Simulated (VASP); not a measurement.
A VASP calculation is set up with these files.

KPOINTS:
```
Automatic mesh
0
Gamma
6 6 6
0 0 0
```

INCAR:
```
SYSTEM = InP
PREC = Accurate
ENCUT = 400
EDIFF = 1E-6
NELM = 100
ALGO = Normal
LREAL = .FALSE.
LASPH = .TRUE.
ISMEAR = 0
SIGMA = 0.05
GGA = PE
LMAXMIX = 4
LWAVE = .FALSE.
LCHARG = .FALSE.
ISIF = 2
```

POSCAR:
```
InP
1
    0.0000000000     2.9350000000     2.9350000000
    2.9350000000     0.0000000000     2.9350000000
    2.9350000000     2.9350000000     0.0000000000
In P
1 1
Cartesian
  0.0000000000   0.0000000000   0.0000000000
  0.2500000000   0.2500000000   0.2500000000
```

POTCAR, in this order: In_d P (PBE.64 set). Program: vasp_std.

Q: Does this input run properly? What does VASP do?

A: There is a fault: fractional coordinates stand under the word Cartesian. VASP stops with an error: EDDAV: Call to ZHEGV failed. Returncode = 15 2 16 ----> I REFUSE TO CONTINUE WITH THIS SICK JOB ... BYE!!! <----

File standard output:
```
 POSCAR found type information on POSCAR InP
 POSCAR found :  2 types and       2 ions
 Reading from existing POTCAR
 Reading from existing POTCAR
 LDA part: xc-table for (Slater+PW92), standard interpolation

 -----------------------------------------------------------------------------
|                                                                             |
|           W    W    AA    RRRRR   N    N  II  N    N   GGGG   !!!           |
|           W    W   A  A   R    R  NN   N  II  NN   N  G    G  !!!           |
|           W    W  A    A  R    R  N N  N  II  N N  N  G       !!!           |
|           W WW W  AAAAAA  RRRRR   N  N N  II  N  N N  G  GGG   !            |
|           WW  WW  A    A  R   R   N   NN  II  N   NN  G    G                |
|           W    W  A    A  R    R  N    N  II  N    N   GGGG   !!!           |
|                                                                             |
|     The distance between some ions is very small. Please check the          |
|     nearest-neighbor list in the OUTCAR file.                               |
|     I HOPE YOU KNOW WHAT YOU ARE DOING!                                     |
|                                                                             |
 -----------------------------------------------------------------------------

 POSCAR, INCAR and KPOINTS ok, starting setup
 WAVECAR not read
 entering main loop
       N       E                     dE             d eps       ncg     rms          rms(c)

 -----------------------------------------------------------------------------
|                                                                             |
|     EEEEEEE  RRRRRR   RRRRRR   OOOOOOO  RRRRRR      ###     ###     ###     |
|     E        R     R  R     R  O     O  R     R     ###     ###     ###     |
|     E        R     R  R     R  O     O  R     R     ###     ###     ###     |
|     EEEEE    RRRRRR   RRRRRR   O     O  RRRRRR       #       #       #      |
|     E        R   R    R   R    O     O  R   R                               |
|     E        R    R   R    R   O     O  R    R      ###     ###     ###     |
|     EEEEEEE  R     R  R     R  OOOOOOO  R     R     ###     ###     ###     |
|                                                                             |
|     EDDAV: Call to ZHEGV failed. Returncode = 15 2 16                       |
|                                                                             |
|       ---->  I REFUSE TO CONTINUE WITH THIS SICK JOB ... BYE!!! <----       |
|                                                                             |
 -----------------------------------------------------------------------------
```

To mend it, correct POSCAR.
POSCAR:
```
InP
1
    0.0000000000     2.9350000000     2.9350000000
    2.9350000000     0.0000000000     2.9350000000
    2.9350000000     2.9350000000     0.0000000000
In P
1 1
Direct
  0.0000000000   0.0000000000   0.0000000000
  0.2500000000   0.2500000000   0.2500000000
```
The mended run (PBE GGA, plane waves, VASP's PBE PAW potentials (set 64)) converges, and its OSZICAR ends with
```
   1 F= -.83746289E+01 E0= -.83746289E+01  d E =-.786202E-13
```

The compound is InP in the zinc blende structure. The cell was not relaxed at this level, atoms are displaced from their ideal sites.
